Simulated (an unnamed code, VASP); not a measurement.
# Cross-check of Ca (111) between VASP and the unnamed code

Aim: how closely do two programs agree when they are given the same cell, functional and k mesh? The cell is taken from a series of runs on this material, whose earlier steps may have relaxed, scaled, displaced or heated it; both programs get it as it stands.

Method: plane waves, with VASP 6.6.1 beside it; HSE06, in the unnamed code.

### Step 1. Set-up

The cell holds 5 atoms: 5 Ca. Its edges and angles: a = 3.946 Å, b = 3.946 Å, c = 25.886 Å, α = 90.0°, β = 90.0°, γ = 120.0°. Vacuum lies along c.

### Step 2. The unnamed code: single point, HSE06

The unnamed code runs on its default PAW (the set named soft_2) files.

With cell and atoms fixed, the geometry can't cause a difference; cores, projectors, grids and the points listed under the comparison can.

Input file input.yaml:

```yaml
crystal:
  lattice:
    - [3.945655839, 0.0, 0.0]
    - [-1.9728279195, 3.4170381912, 0.0]
    - [0.0, 0.0, 25.8864580083]
  atoms:
    - { symbol: Ca, position: [0.3333333333, 0.6666666667, 0.2510965385] }
    - { symbol: Ca, position: [0.6666666667, 0.3333333333, 0.3755482693] }
    - { symbol: Ca, position: [0.0, 0.0, 0.5] }
    - { symbol: Ca, position: [0.3333333333, 0.6666666667, 0.6244517307] }
    - { symbol: Ca, position: [0.6666666667, 0.3333333333, 0.7489034615] }
hamiltonian:
  xc: hse06
kpoints:
  mp_grid: { grid: [6, 6, 1] }
scf:
  occupations: { method: fermi_dirac, width: 0.1 }
  convergence: { dr2_threshold: 1.0e-09 }
efield:
  axis: 3
  dipole_correction: true
output:
  write_potential: true
  write_density: true
  volumetric_format: npy
```

Run with:

```sh
dft run input.yaml --threads 2 --pin off --max-ram 4096MiB --backend cpu --events-out ev --progress --plain --runs-dir out
```

Numbers of over 12 decimals in the logs are rounded to 6 here.

Log:

```text
Engine: dft, aarch64-unknown-linux-gnu
Pseudopotentials: kind: paw
Pseudopotential: Ca, paw, valence charge 10, recommended cutoff 420 eV (normal), Ca.paw
Functional definition: HSE06
  parameter a = 0.25
  parameter omega = 0.11/bohr
  exchange = pbe_x - a*pbe_x_sr(omega) + a*exact_x_sr(omega)
  correlation = pbe_c
Crystal: 5 atoms, lattice volume = 349.013 Å³
Basis set: ecut = 420 eV, 6879 PW (Γ)
Bands: 30, of which v1, the nominal top of the filled ones, is band 25 counted from 1 (24 counted from 0)
Symmetry: 6 space group operations
k-points: 7 of 36 (time reversal used)
Non-local potential: Ca, projectors of the file, l = 0: 3, l = 1: 2, l = 2: 2
PAW form: soft (Blöchl's): semilocal exchange-correlation on the pseudo side does not see the compensation charge
PAW frozen core: Ca, regenerated for the run's functional, and the local potential with it (the file was generated under x = pbe(κ = 0.804, μ = 0.219515), c = pbe(β = 0.066725))
PAW one-centre angular grid: Ca, 110 points (default); XC on 64 Gauss nodes
Initial density: superposition of atomic densities (neutral atoms: chi_scale 0, normalization atom), corrected by the library's trained network
Initial wavefunctions: pseudopotential atomic-orbital guess
Functional: x = pbe(κ = 0.804, μ = 0.219515), c = pbe(β = 0.066725), warm-up for x = pbe(κ = 0.804, μ = 0.219515) + 0.25 (exact − pbe) at short range (hse, ω = 0.207870 Å⁻¹), c = pbe(β = 0.066725); HSE06 as pw.x's `hse` composes it (authors' and Libxc's form: `xc: wpbeh`)
SCF iter   1: F=—  HF=-9083.646209 eV  |F-HF|=—  |Δ(HF+E_count)|=         —  Δρ=2.76e-3  dr2=1.49e0  ethr=1.77e-3  p=0.000 e·Å  D=4.85e-15 V/Å  ΔV_dip=-0.00 eV  dr2_dipole=1.12e-8  V_vac-E_F(+/−)=2.83/2.83 eV  ⟨swp⟩=19.3  Hψ=1346  notcnv=8
efield: sawtooth ramp at fractional position 0.9500 (placed from the atoms, in the widest stretch of the axis that holds none; the zero of the levels goes with the place), width 0.1000; the density the first Hamiltonian is built on has a dipole p = 0.000 e·Å; the dipole correction subtracts the counter field D = 4.85e-15 V/Å, which shifts the + side's vacuum level by -0.00 eV against the − side's; the planar-averaged density in the ramp window peaks in size at 2.6e-4 e/Å³
preconditioner: auto → none  [metal: Δε(μ)=0.102 eV  Ē_g=1.915 eV  σ=0.100 eV  W_gap=0.25  n_scr=46 (ndim 8)  ℏωp=6.3 eV  f_vac=0.325  D(μ)=7.72/eV (n_scr^D=58)  sad-step TF]
SCF iter   2: F=—  HF=-9083.617436 eV  |F-HF|=—  |Δ(HF+E_count)|=   2.88e-2  Δρ=1.41e-3  dr2=3.82e-1  ethr=1.77e-3  p=-0.000 e·Å  D=-3.86e-6 V/Å  ΔV_dip=0.00 eV  dr2_dipole=1.48e-7  V_vac-E_F(+/−)=2.84/2.84 eV  ⟨swp⟩=3.9  Hψ=434  notcnv=0  κ⁻¹=1.0e0(r=1)
SCF iter   3: F=—  HF=-9083.623445 eV  |F-HF|=—  |Δ(HF+E_count)|=   6.01e-3  Δρ=1.48e-3  dr2=1.28e-1  ethr=7.63e-4  p=-0.001 e·Å  D=-3.42e-4 V/Å  ΔV_dip=0.01 eV  dr2_dipole=4.35e-3  V_vac-E_F(+/−)=3.16/3.15 eV  ⟨swp⟩=10.0  Hψ=582  notcnv=0  κ⁻¹=1.2e-1(r=2)
SCF iter   4: F=—  HF=-9083.634635 eV  |F-HF|=—  |Δ(HF+E_count)|=   1.12e-2  Δρ=2.21e-3  dr2=1.89e0  ethr=2.56e-4  p=0.018 e·Å  D=9.14e-3 V/Å  ΔV_dip=-0.24 eV  dr2_dipole=2.07e0  V_vac-E_F(+/−)=2.90/3.14 eV  ⟨swp⟩=12.6  Hψ=646  notcnv=0  κ⁻¹=2.1e-2(r=3)
SCF iter   5: F=—  HF=-9083.610983 eV  |F-HF|=—  |Δ(HF+E_count)|=   2.37e-2  Δρ=6.49e-4  dr2=6.02e-2  ethr=2.56e-4  p=-0.002 e·Å  D=-9.61e-4 V/Å  ΔV_dip=0.02 eV  dr2_dipole=2.60e-2  V_vac-E_F(+/−)=3.02/3.00 eV  ⟨swp⟩=12.0  Hψ=551  notcnv=1  κ⁻¹=3.4e-4(r=4)
iter 6 solved again at ethr=5.31e-6 eV; its pass at ethr=1.20e-4 eV (dr2=2.65e-3 eV) is discarded
SCF iter   6: F=—  HF=-9083.609685 eV  |F-HF|=—  |Δ(HF+E_count)|=   1.30e-3  Δρ=1.87e-4  dr2=1.55e-3  ethr=5.31e-6  p=-0.001 e·Å  D=-3.89e-4 V/Å  ΔV_dip=0.01 eV  dr2_dipole=1.17e-4  V_vac-E_F(+/−)=3.01/3.00 eV  ⟨swp⟩=10.9  Hψ=1095  notcnv=0  κ⁻¹=6.6e-5(r=5)
eigensolver tolerance schedule: the retry pair's looser diagonalisation over-reported the residual by 0.71 of it (diagonalisation noise at 0.77 of the residual, at the tolerance the schedule requests for it); recorded, not acted on — ethr = c·dr2/N_el stays at c = 1.0e-1
SCF iter   7: F=—  HF=-9083.609857 eV  |F-HF|=—  |Δ(HF+E_count)|=   1.72e-4  Δρ=2.14e-4  dr2=3.49e-3  ethr=3.10e-6  p=0.002 e·Å  D=1.14e-3 V/Å  ΔV_dip=-0.03 eV  dr2_dipole=3.01e-4  V_vac-E_F(+/−)=2.99/3.02 eV  ⟨swp⟩=10.6  Hψ=613  notcnv=0  κ⁻¹=3.1e-5(r=6)
SCF iter   8: F=—  HF=-9083.609643 eV  |F-HF|=—  |Δ(HF+E_count)|=   2.14e-4  Δρ=8.06e-5  dr2=3.43e-4  ethr=3.10e-6  p=-0.000 e·Å  D=-4.39e-5 V/Å  ΔV_dip=0.00 eV  dr2_dipole=7.47e-7  V_vac-E_F(+/−)=3.01/3.01 eV  ⟨swp⟩=8.3  Hψ=558  notcnv=0  κ⁻¹=4.0e-6(r=7)
SCF iter   9: F=—  HF=-9083.609657 eV  |F-HF|=—  |Δ(HF+E_count)|=   1.40e-5  Δρ=2.40e-5  dr2=1.06e-5  ethr=6.86e-7  p=-0.000 e·Å  D=-4.18e-5 V/Å  ΔV_dip=0.00 eV  dr2_dipole=1.74e-7  V_vac-E_F(+/−)=3.01/3.01 eV  ⟨swp⟩=8.6  Hψ=513  notcnv=1  κ⁻¹=7.5e-7(r=8)
[...]
SCF iter  13: F=—  HF=-9087.413494 eV  |F-HF|=—  |Δ(HF+E_count)|=   3.40e-8  Δρ=2.49e-7  dr2=3.81e-9  ethr=1.48e-12  p=-0.000 e·Å  D=-4.55e-7 V/Å  ΔV_dip=0.00 eV  dr2_dipole=8.38e-10  V_vac-E_F(+/−)=3.10/3.10 eV  ⟨swp⟩=10.6  Hψ=580  notcnv=0  κ⁻¹=7.1e-6(r=8)
SCF iter  14: F=—  HF=-9087.413494 eV  |F-HF|=—  |Δ(HF+E_count)|=   2.45e-9  Δρ=2.77e-7  dr2=8.74e-9  ethr=1.48e-12  p=0.000 e·Å  D=3.86e-7 V/Å  ΔV_dip=-0.00 eV  dr2_dipole=1.65e-9  V_vac-E_F(+/−)=3.10/3.10 eV  ⟨swp⟩=7.7  Hψ=514  notcnv=0  κ⁻¹=7.3e-5(r=8)
SCF iter  15: F=—  HF=-9087.413494 eV  |F-HF|=—  |Δ(HF+E_count)|=   2.91e-8  Δρ=1.88e-7  dr2=7.81e-9  ethr=1.48e-12  p=-0.000 e·Å  D=-9.43e-7 V/Å  ΔV_dip=0.00 eV  dr2_dipole=7.94e-9  V_vac-E_F(+/−)=3.10/3.10 eV  ⟨swp⟩=11.0  Hψ=561  notcnv=0  κ⁻¹=1.2e-4(r=8)
SCF iter  16: F=—  HF=-9087.413494 eV  |F-HF|=—  |Δ(HF+E_count)|=   2.84e-8  Δρ=3.28e-7  dr2=4.26e-8  ethr=1.48e-12  p=0.000 e·Å  D=1.82e-6 V/Å  ΔV_dip=-0.00 eV  dr2_dipole=4.09e-8  V_vac-E_F(+/−)=3.10/3.10 eV  ⟨swp⟩=10.9  Hψ=567  notcnv=0  κ⁻¹=1.5e-4(r=8)
SCF iter  17: F=—  HF=-9087.413494 eV  |F-HF|=—  |Δ(HF+E_count)|=   2.03e-8  Δρ=1.31e-7  dr2=2.96e-9  ethr=1.48e-12  p=0.000 e·Å  D=7.54e-8 V/Å  ΔV_dip=-0.00 eV  dr2_dipole=3.82e-10  V_vac-E_F(+/−)=3.10/3.10 eV  ⟨swp⟩=10.1  Hψ=543  notcnv=0  κ⁻¹=4.7e-4(r=8)
SCF iter  18: F=—  HF=-9087.413495 eV  |F-HF|=—  |Δ(HF+E_count)|=   1.23e-8  Δρ=8.59e-8  dr2=2.29e-9  ethr=1.48e-12  p=0.000 e·Å  D=7.17e-8 V/Å  ΔV_dip=-0.00 eV  dr2_dipole=8.84e-10  V_vac-E_F(+/−)=3.10/3.10 eV  ⟨swp⟩=9.4  Hψ=544  notcnv=0  κ⁻¹=1.5e-4(r=8)
SCF iter  19: F=—  HF=-9087.413495 eV  |F-HF|=—  |Δ(HF+E_count)|=   1.19e-8  Δρ=9.01e-8  dr2=1.31e-9  ethr=1.48e-12  p=0.000 e·Å  D=3.77e-7 V/Å  ΔV_dip=-0.00 eV  dr2_dipole=1.05e-9  V_vac-E_F(+/−)=3.10/3.10 eV  ⟨swp⟩=9.1  Hψ=538  notcnv=0  κ⁻¹=1.0e-4(r=8)
SCF iter  20: F=—  HF=-9087.413495 eV  |F-HF|=—  |Δ(HF+E_count)|=   1.04e-8  Δρ=9.74e-8  dr2=1.48e-9  ethr=1.48e-12  p=0.000 e·Å  D=1.32e-7 V/Å  ΔV_dip=-0.00 eV  dr2_dipole=1.64e-10  V_vac-E_F(+/−)=3.10/3.10 eV  ⟨swp⟩=9.3  Hψ=516  notcnv=0  κ⁻¹=8.4e-5(r=8)
SCF iter  21: F=—  HF=-9087.413495 eV  |F-HF|=—  |Δ(HF+E_count)|=   4.86e-9  Δρ=6.97e-8  dr2=1.91e-9  ethr=1.48e-12  p=0.000 e·Å  D=4.03e-8 V/Å  ΔV_dip=-0.00 eV  dr2_dipole=1.67e-9  V_vac-E_F(+/−)=3.10/3.10 eV  ⟨swp⟩=8.7  Hψ=516  notcnv=0  κ⁻¹=3.1e-4(r=8)
SCF iter  22: F=-9087.413495 eV  HF=-9087.413495 eV  |F-HF|=4.53e-10  |Δ(HF+E_count)|=   6.79e-9  Δρ=4.37e-8  dr2=4.49e-10  ethr=1.48e-12  p=0.000 e·Å  D=6.47e-8 V/Å  ΔV_dip=-0.00 eV  dr2_dipole=2.56e-10  V_vac-E_F(+/−)=3.10/3.10 eV  ⟨swp⟩=8.4  Hψ=501  notcnv=0
SCF 3 converged in 22 iterations: F = -9087.413495 eV  dr2 = 4.49e-10
  greatest PAW one-centre occupation: 0.997 electrons in one spin orbital (limit 2), on the Ca atom at site 4 (counted from 0), in its partial waves of l = 0
hybrid outer 2: dexx = +2.693e-5 eV, tail = 5.81e-8 eV, Δε = 3.42e-3 eV (about 1.95e-4 eV left of the loop's levels)
WARN: The output density's exchange-correlation potential varies sharply where the density is thin. Do not read a vacuum level from v_tot or v_xc, or from such a field of the output density. On a cell that repeats whose density bears no net charge and no dipole along the vacuum's axis use v_es (v_loc + v_h of the components); under efield.dipole_correction with no amplitude use v_es + v_field, which holds any externa [...]
hybrid SCF converged: 2 outer / 34 inner (+16 warm-up), last move |dexx| = 2.69e-5 eV, tail = 5.81e-8 eV
Stability not checked: this state was not tested for a lower state beside it, because the functional holds exact exchange (a hybrid, or Hartree-Fock), whose exchange loop this test does not read (fock_operator; see scf.lower_state_search)
Free energy (F): -9087.413495 eV
Frozen-core exchange: fock
Harris-Foulkes:  -9087.413495 eV  (|F-HF|=4.53e-10)
Internal energy: -9087.242032 eV  (E = F + TS)
E sigma→0 (E₀):  -9087.327764 eV
Entropy (-TS):   -0.171463 eV (-34.293 meV/atom)
Fermi energy:    1.996827 eV
Dipole field:    D = -0.000016 V/Å  (p = -0.000031 e·Å, saw-weighted, corrected)
Work function:   Φ+ = 3.1033 eV (in doubt: plateau slope 2.3e-2 eV/Å)   Φ− = 3.1029 eV (in doubt: plateau slope 2.3e-2 eV/Å)
Levels:          The Fermi level and band energies are counted from a zero that moves with the ramp; work functions are not
Vacuum region:   at the solve's end the planar-averaged density reaches 1.90e-4 e/Å³ inside the ramp window [0.9114, 0.0886] (bound 1e-5 e/Å³)
--- Per-component energies (eV) ---
  E_band       = -1141.205921
  E_kinetic    = 1372.877484
  E_local      = -15134.382013  (includes V_loc(G=0)·N_el)
  E_nonlocal   = 315.893579
  E_hartree    = 6782.189757
  E_xc         = -541.547329
  E_vxc        = -669.266188  (∫ρ·V_xc dr)
  E_exx        = -138.663227  (= α·E_x^exact, valence–valence)
  E_paw        = -4292.079538  (= ΣΔE_a)
  E_vpaw       = -313.382502  (= ΣTr[D̂ρ^β])
  E_aug_tail   = -0.000030  (compensation charges beyond the density's cutoff)
  E_efield     = 0.000000  (sawtooth field / dipole correction)
  E_vefield    = 0.000000  (∫n·V_field dr)
  E_ewald      = 2549.230411
  E_core_change = -0.761127  (= ΣΔE_core)
  E_smearing   = -0.171463  (= −TS)
  E_closure    = 0.000000  (closes the sum)
  Σ components = -9087.413495   (vs F -9087.413495, Δ=1.82e-12)
--- Band table (eV; the first three rows and the last of 7) ---
  k-point 0: bands = [... 21 lower, -2.3707, -1.6875, -0.7865, 0.2172, 1.6748, 2.3985, 3.0480, 3.6327, ... 1 higher]
  k-point 1: bands = [... 21 lower, -1.9055, -1.2339, -0.3441, 0.6532, 1.8502, 2.6232, 3.2230, 3.7163, ... 1 higher]
  k-point 2: bands = [... 21 lower, -0.6134, 0.0028, 0.8197, 1.7448, 2.3118, 2.8001, 2.9766, 3.0986, ... 1 higher]
  k-point 6: bands = [... 21 lower, 1.7839, 1.7839, 1.8730, 2.0650, 2.0650, 2.4483, 2.5660, 2.5660, ... 1 higher]
```

Wall time 4.5 min (2 threads of Arm Neoverse N1, shared host); peak memory 3.5 GiB.

### Step 3. VASP: single point, HSE06

The same cell, functional, mesh and smearing now go to VASP, with its own data sets.

Lines of VASP's logs that name or quote its potential files are left out.

The run reads the wave functions of an earlier VASP run, which isn't shown here.

Input file INCAR:

```
SYSTEM = Ca
PREC = Accurate
ENCUT = 400
EDIFF = 1E-06
NELM = 100
ISMEAR = -1
SIGMA = 0.1
LREAL = .FALSE.
ALGO = Normal
LHFCALC = .TRUE.
AEXX = 0.25
GGA = PE
HFSCREEN = 0.208
LASPH = .TRUE.
NBANDS = 31
PRECFOCK = Fast
LORBIT = 11
LWAVE = .FALSE.
LCHARG = .FALSE.
ISIF = 2
LDIPOL = .TRUE.
IDIPOL = 3
DIPOL = 0.5 0.5 0.5
LVHAR = .TRUE.
```

Input file POSCAR:

```
Ca
1.0
    3.9456558390      0.0000000000      0.0000000000
   -1.9728279195      3.4170381912      0.0000000000
    0.0000000000      0.0000000000     25.8864580083
Ca
5
Direct
    0.3333333333      0.6666666667      0.2510965385
    0.6666666667      0.3333333333      0.3755482693
    0.0000000000      0.0000000000      0.5000000000
    0.3333333333      0.6666666667      0.6244517307
    0.6666666667      0.3333333333      0.7489034615
```

Input file KPOINTS:

```
Automatic mesh
0
Gamma
6 6 1
0 0 0
```

PAW data sets: Ca_sv (PBE family, release 64).

Run with:

```sh
export OMP_NUM_THREADS=3
mpirun -np 1 vasp_std
```

Log:

```text
[banner, memory and clock lines left out]
running    1 mpi-ranks, on    1 nodes
 distrk:  each k-point on    1 cores,    1 groups
 distr:  one band on    1 cores,    1 groups
 Offloading initialized ...    1 GPUs detected
 POSCAR found type information on POSCAR Ca
 POSCAR found :  1 types and       5 ions
 LDA part: xc-table for (Slater+PW92), standard interpolation
 found WAVECAR, reading the header
 POSCAR, INCAR and KPOINTS ok, starting setup
 FFT: planning ... GRIDC
 FFT: planning ... GRID_SOFT
 FFT: planning ... GRID
 reading WAVECAR
 the WAVECAR file was read successfully
 initial charge from wavefunction
 entering main loop
       N       E                     dE             d eps       ncg     rms          rms(c)
DAV:   1    -0.840300472038E+01   -0.84030E+01   -0.14499E+00   463   0.415E+00    0.672E-01
DAV:   2    -0.842849877085E+01   -0.25494E-01   -0.10031E-01   507   0.131E+00    0.420E-01
DAV:   3    -0.842297163136E+01    0.55271E-02   -0.16227E-02   662   0.625E-01    0.209E-01
DAV:   4    -0.842069649469E+01    0.22751E-02   -0.47763E-03   654   0.306E-01    0.125E-01
DAV:   5    -0.841997215901E+01    0.72434E-03   -0.16098E-03   662   0.150E-01    0.929E-02
DAV:   6    -0.841977144878E+01    0.20071E-03   -0.42805E-04   640   0.667E-02    0.693E-02
DAV:   7    -0.841970136325E+01    0.70086E-04   -0.11140E-04   609   0.389E-02    0.496E-02
DAV:   8    -0.841967104714E+01    0.30316E-04   -0.36258E-05   552   0.236E-02    0.344E-02
DAV:   9    -0.841969123165E+01   -0.20185E-04   -0.16787E-05   447   0.160E-02    0.239E-02
DAV:  10    -0.841970984488E+01   -0.18613E-04   -0.91337E-06   433   0.134E-02    0.170E-02
DAV:  11    -0.841971042386E+01   -0.57899E-06   -0.49795E-06   409   0.888E-03
   1 F= -.84197104E+01 E0= -.83341135E+01  d E =-.171194E+00
```

Hardware: 1 × NVIDIA H100 80GB HBM3 (shared with other runs) with 1 MPI rank × 3 threads of AMD EPYC 7R13 (Zen 3), shared host.

From OUTCAR (step 3):

```text
ion  position               nearest neighbor table
   1  0.333  0.667  0.251-
   2  0.667  0.333  0.376-
   3  0.000  0.000  0.500-
   4  0.333  0.667  0.624-
   5  0.667  0.333  0.749-

  LATTYP: Found a hexagonal cell.
 ALAT       =     3.9456558390
 C/A-ratio  =     6.5607491035

 Subroutine GETGRP returns: Found 12 space group operations
 (whereof 12 operations were pure point group operations)

The static configuration has the point symmetry D_3d.

 Found      7 irreducible k-points:

   k-points           NKPTS =      7   k-points in BZ     NKDIM =     36   number of bands    NBANDS=     31

   dimension x,y,z NGX =    28 NGY =   28 NGZ =  180
   dimension x,y,z NGXF=    56 NGYF=   56 NGZF=  360

   ENCUT  =  400.0 eV  29.40 Ry    5.42 a.u.   6.43  6.43 42.21*2*pi/ulx,y,z

   NELECT =      50.0000    total number of electrons

 k-points in reciprocal lattice and weights: Automatic mesh
   0.00000000  0.00000000  0.00000000       0.028
   0.16666667  0.00000000  0.00000000       0.167
   0.33333333  0.00000000  0.00000000       0.167
   0.50000000  0.00000000  0.00000000       0.083
   0.16666667  0.16666667  0.00000000       0.167
   0.33333333  0.16666667  0.00000000       0.333
   0.33333333  0.33333333  0.00000000       0.056

  exchange ACFDT corr.  =         0.00000000  see jH, gK, PRB 81, 115126

 dipolmoment           0.000000      0.000000     -0.000000 electrons x Angstroem

 average (electrostatic) potential at core
       1 -46.4216       2 -45.9918       3 -45.9648       4 -45.9918       5 -46.4216

 E-fermi :   0.2225

 k-point     1 :       0.0000    0.0000    0.0000
  band No.  band energies     occupation
    ...
     22      -4.1531      2.00000
     23      -3.4684      2.00000
     24      -2.5667      2.00000
     25      -1.5632      2.00000
     26      -0.1021      1.92508
     27       0.6196      0.03701
     28       1.2715      0.00006
     29       1.8721      0.00000
     30       2.5349      0.00000
     31       3.1002      0.00000

 k-point     2 :       0.1667    0.0000    0.0000
  band No.  band energies     occupation
    ...
     22      -3.6866      2.00000
     23      -3.0135      2.00000
     24      -2.1231      2.00000
     25      -1.1262      2.00000
     26       0.0733      1.63287
     27       0.8450      0.00395
     28       1.4472      0.00001
     29       1.9503      0.00000
     30       2.4031      0.00000
     31       2.5030      0.00000

 k-point     3 :       0.3333    0.0000    0.0000
  band No.  band energies     occupation
    ...
     21      -2.7236      2.00000
     22      -2.3914      2.00000
     23      -1.7744      2.00000
     24      -0.9570      1.99998
     25      -0.0328      1.85558
     26       0.5353      0.08393
     27       1.0281      0.00063
     28       1.2047      0.00011
     29       1.3244      0.00003
     30       1.4827      0.00001
    ...

  Total        0.0293503      0.0293503      0.2910007      0.0000000     -0.0000000      0.0000000
  in kB        0.1347353      0.1347353      1.3358661      0.0000000     -0.0000000      0.0000000
  external PRESSURE =       0.5351122 kB  Pullay stress =       0.0000000 kB

  energy-cutoff  :      400.00
  volume of cell :      349.01
      direct lattice vectors                 reciprocal lattice vectors
     3.945655839  0.000000000  0.000000000     0.253443291  0.146325552 -0.000000000
    -1.972827920  3.417038191  0.000000000     0.000000000  0.292651104  0.000000000
     0.000000000  0.000000000 25.886458008     0.000000000 -0.000000000  0.038630237

 POSITION                                       TOTAL-FORCE (eV/Angst)
 -----------------------------------------------------------------------------------
     -0.00000      2.27803      6.50000        -0.000000      0.000000     -0.020370
      1.97283      1.13901      9.72161         0.000000     -0.000000     -0.019556
      0.00000      0.00000     12.94323         0.000000      0.000000     -0.000000
     -0.00000      2.27803     16.16484        -0.000000      0.000000      0.019556
      1.97283      1.13901     19.38646         0.000000      0.000000      0.020370
 -----------------------------------------------------------------------------------
    total drift:                                0.000000     -0.000000     -0.000007

  FREE ENERGIE OF THE ION-ELECTRON SYSTEM (eV)
  ---------------------------------------------------
  free  energy   TOTEN  =        -8.4197104239 eV

  energy  without entropy=       -8.2485165568  energy(sigma->0) =       -8.33411349

 vacuum level on the upper side and lower side of the slab         3.209         3.209

 total charge
# of ion       s       p       d       tot
------------------------------------------
    1        2.087   5.837   0.094   8.018
    2        2.079   5.842   0.111   8.032
    3        2.078   5.843   0.110   8.031
    4        2.079   5.842   0.111   8.032
    5        2.087   5.837   0.094   8.018
--------------------------------------------------
tot         10.409  29.201   0.519  40.130

[... 3 further parts left out ...]
```

### Step 4. Comparison

Known differences besides the potentials themselves: exact exchange at q = 0 is treated differently, which shows on coarse meshes; VASP keeps PBE cores, the unnamed code makes them for the functional; the cutoff is 420 eV in the unnamed code and 400 eV in VASP; VASP takes a coarser grid for exact exchange (PRECFOCK = Fast). Total energies have different zeros and are not compared.

Both answers:

| quantity | unnamed code | VASP | difference |
| --- | --- | --- | --- |
| work function, lower of the two faces (eV) | 3.10 | 2.99 | +0.12 |
| work function, higher of the two faces (eV) | 3.10 | 2.99 | +0.12 |

Where the cell holds vacuum, a pressure given here is an average over it and none of the material.

### Step 5. Results

```json
{
  "difference in work function, higher of the two faces (single point, HSE06)": "0.12 eV"
}
```

What this shows: The difference in work function, higher of the two faces is 0.12 eV (single point, HSE06). Such differences can come from data sets, numerical settings and the points named under the comparisons, not from the functional's error against experiment.

[Lines on the potential files, build, host, timing and source positions are cut from VASP's logs without a mark.]

[Logs are printed without paths, hosts, clocks, repeated set-up lines and the standing remarks that a program may print on its own settings, such as how far it seeks lower states.]

[Hosts, paths, dates, database ids (printed as entryN), source tags and the programs' standing remarks are cut or masked in the printed files.]

[VASP runs that did not converge can be left out without a line of their own.]
